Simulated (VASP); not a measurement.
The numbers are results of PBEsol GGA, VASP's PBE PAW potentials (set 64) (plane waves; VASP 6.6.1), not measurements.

VASP input:

INCAR:
```
# general
SYSTEM =KTaO3
PREC   =Accurate
ENCUT  =520
LREAL  =.False.   # projection in real space or not
LASPH  =.True.
NBANDS =69

# electronic loop
EDIFF  =1E-7   # SCF stop (eV)
NELM   =100
ALGO   =Normal   # blocked Davidson
LMAXMIX=6   # l cut-off of mixed one-centre charges

# smearing
ISMEAR =0   # Gaussian
SIGMA  =0.01

# functional
GGA    =PS   # PBEsol

# output
LWAVE  =.False.
LCHARG =.False.
NEDOS  =1001   # DOS grid

# other
LOPTICS=.True.
CSHIFT =0.1
```

### POSCAR
```
KTaO3
1
    3.9900000000     0.0000000000     0.0000000000
    0.0000000000     3.9900000000     0.0000000000
    0.0000000000     0.0000000000     3.9900000000
K Ta O
1 1 3
Direct
  0.0000000000   0.0000000000   0.0000000000
  0.5000000000   0.5000000000   0.5000000000
  0.5000000000   0.0000000000   0.5000000000
  0.0000000000   0.5000000000   0.5000000000
  0.5000000000   0.5000000000   0.0000000000
```

KPOINTS:
```
kpoints
0
gamma
7 7 7
0 0 0
```

POTCAR, in this order: K_sv Ta_pv O (PBE.64 set). Program: vasp_std.

The resulting files:

OSZICAR:
```
       N       E                     dE             d eps       ncg     rms          rms(c)
DAV:   1     0.333583921545E+03    0.33358E+03   -0.16275E+04  2760   0.564E+02
DAV:   2    -0.306056506242E+02   -0.36419E+03   -0.32774E+03  3080   0.204E+02
DAV:   3    -0.504918726832E+02   -0.19886E+02   -0.19590E+02  3302   0.468E+01
DAV:   4    -0.507336418716E+02   -0.24177E+00   -0.24104E+00  3368   0.449E+00
DAV:   5    -0.507380919518E+02   -0.44501E-02   -0.44497E-02  3182   0.540E-01    0.357E+01
DAV:   6    -0.432241715992E+02    0.75139E+01   -0.56970E+00  3129   0.147E+01    0.133E+01
DAV:   7    -0.430107707523E+02    0.21340E+00   -0.95631E-01  3094   0.338E+00    0.994E+00
DAV:   8    -0.429480142980E+02    0.62756E-01   -0.23230E-01  3126   0.219E+00    0.326E+00
DAV:   9    -0.429217539831E+02    0.26260E-01   -0.21811E-02  3097   0.762E-01    0.425E-01
DAV:  10    -0.429210795890E+02    0.67439E-03   -0.24852E-03  3379   0.217E-01    0.677E-02
DAV:  11    -0.429210971264E+02   -0.17537E-04   -0.17749E-04  3195   0.484E-02    0.474E-02
DAV:  12    -0.429211110293E+02   -0.13903E-04   -0.17314E-05  3120   0.211E-02    0.416E-02
DAV:  13    -0.429211087543E+02    0.22750E-05   -0.38295E-06  3267   0.906E-03    0.101E-02
DAV:  14    -0.429211087253E+02    0.29035E-07   -0.93373E-07  3176   0.429E-03
   1 F= -.42921109E+02 E0= -.42921109E+02  d E =-.173372E-39
 imaginary and real dielectric function
```

OUTCAR:
```
------------------------ aborting loop because EDIFF is reached ----------------------------------------
  FORCE on cell =-STRESS in cart. coord.  units (eV):
  Direction    XX          YY          ZZ          XY          YZ          ZX
  --------------------------------------------------------------------------------------
  Total        0.0100680      0.0100680      0.0100680      0.0000000      0.0000000      0.0000000
  in kB        0.2539427      0.2539427      0.2539427      0.0000000      0.0000000      0.0000000
  external PRESSURE =       0.2539427 kB  Pullay stress =       0.0000000 kB
  volume of cell :       63.52
      direct lattice vectors                 reciprocal lattice vectors
     3.990000000  0.000000000  0.000000000     0.250626566  0.000000000  0.000000000
     0.000000000  3.990000000  0.000000000     0.000000000  0.250626566  0.000000000
     0.000000000  0.000000000  3.990000000     0.000000000  0.000000000  0.250626566
 POSITION                                       TOTAL-FORCE (eV/Angst)
 -----------------------------------------------------------------------------------
      0.00000      0.00000      0.00000         0.000000      0.000000      0.000000
      1.99500      1.99500      1.99500         0.000000      0.000000      0.000000
      1.99500      0.00000      1.99500         0.000000      0.000000      0.000000
      0.00000      1.99500      1.99500         0.000000      0.000000      0.000000
      1.99500      1.99500      0.00000         0.000000      0.000000      0.000000
 -----------------------------------------------------------------------------------
    total drift:                                0.000000      0.000000     -0.000000
  FREE ENERGIE OF THE ION-ELECTRON SYSTEM (eV)
  ---------------------------------------------------
  free  energy   TOTEN  =       -42.9211087253 eV

  energy  without entropy=      -42.9211087253  energy(sigma->0) =      -42.92110873

 plasma frequency squared (from intraband transitions) (eV^2)
  --------------------------------------------------------------------------------------
       0.000       0.000       0.000
       0.000       0.000      -0.000
       0.000      -0.000       0.000

 plasma frequency squared (from interband transitions, int dw w eps(2)(w)) (eV^2)
  --------------------------------------------------------------------------------------
     698.527       0.000       0.000      -0.000      -0.000       0.000
       0.000       0.000     698.527       0.000       0.000      -0.000
      -0.000      -0.000       0.000       0.000     698.527       0.000
```
(Selected blocks of OUTCAR.)

The dielectric response may not be converged in the k-mesh; for small gaps it tends to come out too large.

The compound is KTaO3 in the cubic perovskite structure. The cell was not relaxed at this level.
